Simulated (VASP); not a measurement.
These are PBE GGA, VASP's PBE PAW potentials (set 64) (plane waves; VASP) values and carry that method's errors.

The input files of a VASP run:

**INCAR**
```
SYSTEM = YN
PREC = Accurate; ENCUT = 600; LREAL = F
LASPH = T
EDIFF = 1E-7; NELM = 100; ALGO = Normal
LMAXMIX = 4
ISMEAR = 0; SIGMA = 0.05
GGA = PE
IBRION = 2; NSW = 40; ISIF = 3
EDIFFG = -0.01; PSTRESS = 150
LWAVE = F; LCHARG = F
```

### KPOINTS
```
kpoints
0
G
8 8 8
0 0 0
```

**POSCAR**
```
YN
1
    0.0000000000     2.3879017695     2.3879017695
    2.3879017695    -0.0000000000     2.3879017695
    2.3879017695     2.3879017695     0.0000000000
Y N
1 1
Direct
  0.0000000000   0.0000000000   0.0000000000
  0.5000000000   0.5000000000   0.5000000000
```

POTCAR, in this order: Y_sv N (PBE.64 set). Program: vasp_std.

Output of the run:

File OSZICAR:
```
       N       E                     dE             d eps       ncg     rms          rms(c)
DAV:   1     0.619315693879E+02    0.61932E+02   -0.95048E+03   696   0.150E+03
DAV:   2    -0.178719514702E+02   -0.79804E+02   -0.73174E+02   876   0.279E+02
DAV:   3    -0.216848853341E+02   -0.38129E+01   -0.37784E+01   920   0.565E+01
DAV:   4    -0.218048455666E+02   -0.11996E+00   -0.11990E+00   848   0.940E+00
DAV:   5    -0.218082030746E+02   -0.33575E-02   -0.33574E-02   936   0.126E+00    0.363E+01
DAV:   6    -0.182560496322E+02    0.35522E+01   -0.17272E+01   836   0.328E+01    0.360E+01
DAV:   7    -0.181393981152E+02    0.11665E+00   -0.13041E+00   860   0.879E+00    0.263E+01
DAV:   8    -0.181373154613E+02    0.20827E-02   -0.22426E-01   872   0.476E+00    0.914E+00
DAV:   9    -0.181282903899E+02    0.90251E-02   -0.35822E-02   880   0.170E+00    0.689E-01
DAV:  10    -0.181283672213E+02   -0.76831E-04   -0.69616E-04   840   0.263E-01    0.628E-01
DAV:  11    -0.181285387359E+02   -0.17151E-03   -0.99582E-04   764   0.361E-01    0.114E-01
DAV:  12    -0.181285240407E+02    0.14695E-04   -0.93223E-05   840   0.957E-02    0.128E-01
DAV:  13    -0.181285237766E+02    0.26412E-06   -0.29886E-06   948   0.188E-02    0.522E-02
DAV:  14    -0.181285232770E+02    0.49958E-06   -0.73262E-07   848   0.801E-03    0.164E-02
DAV:  15    -0.181285230162E+02    0.26081E-06   -0.34976E-07   792   0.603E-03    0.186E-03
DAV:  16    -0.181285229810E+02    0.35250E-07   -0.57184E-09   388   0.839E-04
   1 F= -.15578993E+02 E0= -.15578870E+02  d E =-.155790E+02
```

File OUTCAR:
```
------------------------ aborting loop because EDIFF is reached ----------------------------------------
  FORCE on cell =-STRESS in cart. coord.  units (eV):
  Direction    XX          YY          ZZ          XY          YZ          ZX
  --------------------------------------------------------------------------------------
  Total        2.5401179      2.5401179      2.5401179      0.0000000      0.0000000      0.0000000
  in kB      149.4462724    149.4462724    149.4462724      0.0000000      0.0000000      0.0000000
  external PRESSURE =      -0.5537276 kB  Pullay stress =     150.0000000 kB
  volume of cell :       27.23
      direct lattice vectors                 reciprocal lattice vectors
     0.000000000  2.387901769  2.387901769    -0.209388848  0.209388848  0.209388848
     2.387901769  0.000000000  2.387901769     0.209388848 -0.209388848  0.209388848
     2.387901769  2.387901769  0.000000000     0.209388848  0.209388848 -0.209388848
 POSITION                                       TOTAL-FORCE (eV/Angst)
 -----------------------------------------------------------------------------------
      0.00000      0.00000      0.00000         0.000000     -0.000000     -0.000000
      2.38790      2.38790      2.38790        -0.000000      0.000000      0.000000
 -----------------------------------------------------------------------------------
    total drift:                                0.000000      0.000000      0.000000
  FREE ENERGIE OF THE ION-ELECTRON SYSTEM (eV)
  ---------------------------------------------------
  free  energy   TOTEN  =       -18.1285229810 eV

  energy  without entropy=      -18.1282768139  energy(sigma->0) =      -18.12839990
  enthalpy is  TOTEN    =       -15.5789934636 eV   P V=        2.5495295174

 reached required accuracy - stopping structural energy minimisation
```
(Selected blocks of OUTCAR.)

The compound is YN in the rock salt structure. It was relaxed first under an external pressure of 15 GPa.
